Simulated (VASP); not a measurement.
# LuAl3 in VASP: a series of runs

LuAl3 is run at these levels: PBEsol; tasks: single point.

Everything below comes from runs of VASP 6.6.1. Logs are shortened: lines on timing, memory, paths and dates and some standing lists are left out, and cuts for length are marked.

## Step 1: The cell of the first run

The structure is cubic, space group Pm-3m (No. 221). Conventional cell: a = 4.174 Å, b = 4.174 Å, c = 4.174 Å, α = 90.00°, β = 90.00°, γ = 90.00°. Lu (site symmetry m-3m) has 12 Al at 2.95 Å within 3.9 Å. Within 3.9 Å of Al (site symmetry 4/mmm) lie 4 Lu at 2.95 Å and 8 Al at 2.95 Å.

## Step 2: Single point, PBEsol (18.18 Å³/atom)

Input file INCAR:

```
SYSTEM = LuAl3
PREC = Accurate
ENCUT = 600
EDIFF = 1E-6
ISMEAR = 0
SIGMA = 0.05
LREAL = .False.
LASPH = .True.
NELM = 120
ALGO = Normal
ISIF = 2
LWAVE = .False.
LCHARG = .False.
GGA = PS
NBANDS = 25
GGA_COMPAT = .False.
```

Input file KPOINTS:

```
Automatic mesh
0
Gamma
  8 8 8
  0 0 0
```

Input file POSCAR:

```
LuAl3
1.0
    4.1743695236      0.0000000000      0.0000000000
    0.0000000000      4.1743695236      0.0000000000
    0.0000000000      0.0000000000      4.1743695236
Lu Al
1 3
Direct
    0.0000000000      0.0000000000      0.0000000000
    0.0000000000      0.5000000000      0.5000000000
    0.5000000000      0.5000000000      0.0000000000
    0.5000000000      0.0000000000      0.5000000000
```

Potentials or basis: VASP PAW PBE potentials, release 64 (Lu, Al).

Run with:

```bash
$ cat potpaw_PBE.64/Lu/POTCAR potpaw_PBE.64/Al/POTCAR > POTCAR
$ mpirun -np 1 vasp_std > vasp.out
```

OUTCAR:

```text
SYSTEM = LuAl3
   PREC = Accurate
   ENCUT = 600
   EDIFF = 1E-6
   ISMEAR = 0
   LREAL = .False.
   LASPH = .True.
   NELM = 120
   ISIF = 2
   GGA = PS

 ion  position               nearest neighbor table
   1  0.000  0.000  0.000-   2 2.95   3 2.95   4 2.95   2 2.95   4 2.95   2 2.95   3 2.95   2 2.95
                             3 2.95   4 2.95   4 2.95   3 2.95
   2  0.000  0.500  0.500-   1 2.95   3 2.95   4 2.95   1 2.95   3 2.95   1 2.95   4 2.95   1 2.95
                             3 2.95   4 2.95   3 2.95   4 2.95
   3  0.500  0.500  0.000-   1 2.95   2 2.95   4 2.95   2 2.95   4 2.95   1 2.95   4 2.95   4 2.95
                             1 2.95   2 2.95   2 2.95   1 2.95
   4  0.500  0.000  0.500-   1 2.95   2 2.95   3 2.95   1 2.95   3 2.95   2 2.95   3 2.95   3 2.95
                             1 2.95   2 2.95   1 2.95   2 2.95

  LATTYP: Found a simple cubic cell.
 ALAT       =     4.1743695236

  Lattice vectors:

 A1 = (   4.1743695236,   0.0000000000,   0.0000000000)
 A2 = (   0.0000000000,   4.1743695236,   0.0000000000)
 A3 = (   0.0000000000,   0.0000000000,   4.1743695236)

Analysis of symmetry for initial positions (statically):
=====================================================================
 Subroutine PRICEL returns:
 Original cell was already a primitive cell.

 Routine SETGRP: Setting up the symmetry group for a
 simple cubic supercell.

 Subroutine GETGRP returns: Found 48 space group operations
 (whereof 48 operations were pure point group operations)
 out of a pool of 48 trial point group operations.

The static configuration has the point symmetry O_h .

Analysis of symmetry for dynamics (positions and initial velocities):
=====================================================================
 Subroutine PRICEL returns:
 Original cell was already a primitive cell.

 Routine SETGRP: Setting up the symmetry group for a
 simple cubic supercell.

 Subroutine GETGRP returns: Found 48 space group operations
 (whereof 48 operations were pure point group operations)
 out of a pool of 48 trial point group operations.

The dynamic configuration has the point symmetry O_h .

 Subroutine INISYM returns: Found 48 space group operations
 (whereof 48 operations are pure point group operations),
 and found     1 'primitive' translations

----------------------------------------------------------------------------------------

                                     Primitive cell

[... 94 lines left out ...]
   EDIFF  = 0.1E-05   stopping-criterion for ELM
   LREAL  =      F    real-space projection
   EDIFFG = 0.1E-04   stopping-criterion for IOM
   NSW    =      0    number of steps for IOM
   IBRION =     -1    ionic relax: 0-MD 1-quasi-New 2-CG
   NFREE  =      0    steps in history (QN), initial steepest desc. (CG)
   ISIF   =      2    stress and relaxation
   ISYM   =      2    0-nonsym 1-usesym 2-fastsym
   POTIM  = 0.5000    time-step for ionic-motion
   TEBEG  =    0.0;   TEEND  =   0.0 temperature during run
   PSTRESS=    0.0 pullay stress
   NELECT =      34.0000    total number of electrons
   NUPDOWN=      -1.0000    fix difference up-down
   EMIN   =  10.00;   EMAX   =-10.00  energy-range for DOS
   EFERMI =   0.00;   METHOD = LEGACY
   ISMEAR =     0;   SIGMA  =   0.05  broadening in eV -4-tet -1-fermi 0-gaus
   EFERMI_NEDOS =   21; number of points for ismear=-14 and -15
   IALGO  =     38    algorithm
   IMIX   =      4    mixing-type and parameters
     AMIX     =   0.40;   BMIX     =  1.00
     AMIX_MAG =   1.60;   BMIX_MAG =  1.00
  volume/ion in A,a.u.               =      18.18       122.72
  Fermi-wavevector in a.u.,A,eV,Ry     =   1.270507  2.400909 21.962346  1.614187
  Thomas-Fermi vector in A             =   2.403490
   LORBIT       =      0    0 simple, 1 ext, 2 COOP (PROOUT), +10 PAW based schemes
   GGA     = PS    functional components
   LHFCALC =     F    Hartree Fock is set to
   AEXX    =    0.0000 exact exchange contribution
   IVDW    =     0    specifies the selected vdW correction
   LEPSILON=     F    determine dielectric tensor
   LRPA    =     F    only Hartree local field effects (RPA)
 non-spin polarized calculation
 Gauss-broadening in eV      SIGMA  =   0.05
  energy-cutoff  :      600.00
  volume of cell :       72.74
 maximum number of plane-waves:      2469
 NGX is ok and might be reduce to    36
   NGX = 17   NGY = 17   NGZ = 17

 number of electron      34.0000007 magnetization

 Free energy of the ion-electron system (eV)
  ---------------------------------------------------
  ext. energy  EPLUGINS =         0.00000000
  ---------------------------------------------------
  free energy    TOTEN  =       -18.94244355 eV

  energy without entropy =      -18.93894767  energy(sigma->0) =      -18.94069561

 E-fermi :   6.2994     XC(G=0): -10.7896

 val. band max:        6.2841081350   @ k =   0.3750   0.2500   0.0000
 cond. band min:       6.3042953637   @ k =   0.5000   0.2500   0.2500
 fundamental gap:      0.0201872287
 Fermi energy:         6.2994121277

 k-point     1 :       0.0000    0.0000    0.0000
  band No.  band energies     occupation
      1     -49.3951      2.00000
      2     -20.1261      2.00000
      3     -20.1261      2.00000
      4     -20.1261      2.00000
      5      -3.6288      2.00000
      6       1.6204      2.00000
[... 661 lines left out ...]
     24      11.2075      0.00000
     25      12.6893      0.00000

 [... further k-points ...]

------------------------ aborting loop because EDIFF is reached ----------------------------------------

  FORCE on cell =-STRESS in cart. coord.  units (eV):
  Direction    XX          YY          ZZ          XY          YZ          ZX
  --------------------------------------------------------------------------------------
  -------------------------------------------------------------------------------------
  Total       -0.6283107     -0.6283107     -0.6283107      0.0000000      0.0000000      0.0000000
  in kB      -13.8392446    -13.8392446    -13.8392446      0.0000000      0.0000000      0.0000000
  external PRESSURE =     -13.8392446 kB  Pullay stress =       0.0000000 kB

 VOLUME and BASIS-vectors are now :
 -----------------------------------------------------------------------------
  energy-cutoff  :      600.00
  volume of cell :       72.74
      direct lattice vectors                 reciprocal lattice vectors
     4.174369524  0.000000000  0.000000000     0.239557134  0.000000000  0.000000000
     0.000000000  4.174369524  0.000000000     0.000000000  0.239557134  0.000000000
     0.000000000  0.000000000  4.174369524     0.000000000  0.000000000  0.239557134

 POSITION                                       TOTAL-FORCE (eV/Angst)
 -----------------------------------------------------------------------------------
      0.00000      0.00000      0.00000         0.000000      0.000000      0.000000
      0.00000      2.08718      2.08718         0.000000      0.000000      0.000000
      2.08718      2.08718      0.00000         0.000000      0.000000      0.000000
      2.08718      0.00000      2.08718         0.000000      0.000000      0.000000
 -----------------------------------------------------------------------------------
    total drift:                               -0.000000     -0.000000     -0.000000

  FREE ENERGIE OF THE ION-ELECTRON SYSTEM (eV)
  ---------------------------------------------------
  free  energy   TOTEN  =       -18.9424435526 eV

  energy  without entropy=      -18.9389476706  energy(sigma->0) =      -18.94069561
```

stdout:

```text
POSCAR found type information on POSCAR LuAl
 POSCAR found :  2 types and       4 ions
 scaLAPACK will be used
 -----------------------------------------------------------------------------
|                                                                             |
|                                                                             |
|     You enforced a specific xc type in the INCAR file but a different       |
|     I HOPE YOU KNOW WHAT YOU ARE DOING!                                     |
|                                                                             |
 -----------------------------------------------------------------------------

 LDA part: xc-table for (Slater+PW92), standard interpolation
 POSCAR, INCAR and KPOINTS ok, starting setup
 FFT: planning ... GRIDC
 FFT: planning ... GRID_SOFT
 FFT: planning ... GRID
 WAVECAR not read
 entering main loop
```

It took 41 s on 1 thread of AMD EPYC 9R45 (Zen 5), shared host; peak memory 0.22 GiB.

What came out:

```
Free energy            : -18.9424 eV
Pressure               : -1.4 GPa
Band gap on the k mesh : zero (bands 17 and 18 overlap by 3.21 eV)
```

Levels at points of the mesh, in eV from the Fermi level:
| k point | band 15 | band 16 | band 17 | band 18 | band 19 | band 20 |
| --- | --- | --- | --- | --- | --- | --- |
| (0.00, 0.00, 0.00) | -1.60 | -1.60 | -1.60 | 1.01 | 1.81 | 1.81 |
| (0.50, 0.00, 0.00) | -1.85 | -1.69 | 0.45 | 1.17 | 1.17 | 1.50 |
| (0.50, 0.50, 0.00) | -4.63 | -0.63 | -0.63 | 1.13 | 1.48 | 2.57 |
| (0.50, 0.50, 0.50) | -4.08 | -2.58 | -2.58 | -2.58 | 0.29 | 4.07 |

Caveat: the PAW data sets were made with another functional, which shifts forces and pressure a little; spin-orbit coupling is left out, which moves the levels of the heavy elements.

## Step 3: Single point, PBEsol (18.54 Å³/atom)

This run uses another cell than the first one, of 18.54 Å³/atom.

Input file INCAR:

```
  PREC = Accurate
  ENCUT = 600
  EDIFF = 1E-6
  ISMEAR = 0
  SIGMA = 0.05
  LREAL = False
  LASPH = True
  NELM = 120
  ALGO = Normal
  ISIF = 2
  LWAVE = False
  LCHARG = True
  GGA = PS
  LELF = True
  LVHAR = True
  NBANDS = 25
  GGA_COMPAT = False
```

Input file KPOINTS:

```
Automatic mesh
0
Gamma
  8 8 8
```

Input file POSCAR:

```
LuAl3
1.0
    4.2014765787      0.0000000000      0.0000000000
    0.0000000000      4.2014765787      0.0000000000
    0.0000000000      0.0000000000      4.2014765787
Lu Al
1 3
Direct
    0.0000000000      0.0000000000      0.0000000000
    0.0000000000      0.5000000000      0.5000000000
    0.5000000000      0.5000000000      0.0000000000
    0.5000000000      0.0000000000      0.5000000000
```

Potentials or basis: VASP PAW PBE potentials, release 64 (Lu, Al).

Run with:

```bash
$ cat potpaw_PBE.64/Lu/POTCAR potpaw_PBE.64/Al/POTCAR > POTCAR
$ mpirun -np 1 vasp_std > vasp.out
```

Run time: 41 s. Hardware: 1 thread of AMD EPYC 9R45 (Zen 5), shared host; peak memory 0.23 GiB.

It converged, with:

| Property | Result |
| --- | --- |
| Free energy | -18.9231 eV |
| Pressure | -2.9 GPa |
| Band gap on the k mesh | zero (bands 17 and 18 overlap by 3.19 eV) |

Levels at points of the mesh, in eV from the Fermi level:
```csv
k point,band 14,band 15,band 16,band 17,band 18,band 19,band 20,band 21
"(0.00, 0.00, 0.00)",-2.90,-1.61,-1.61,-1.61,1.00,1.80,1.80,1.80
"(0.50, 0.00, 0.00)",-1.82,-1.82,-1.65,0.34,1.13,1.13,1.48,2.36
"(0.50, 0.50, 0.00)",-4.67,-4.59,-0.62,-0.62,1.12,1.45,2.52,3.15
"(0.50, 0.50, 0.50)",-4.70,-4.06,-2.58,-2.58,-2.58,0.24,4.01,4.01
```

Caveat: the PAW data sets were made with another functional, which shifts forces and pressure a little; spin-orbit coupling is left out, which moves the levels of the heavy elements.

(Continued in part 2 of 2.)
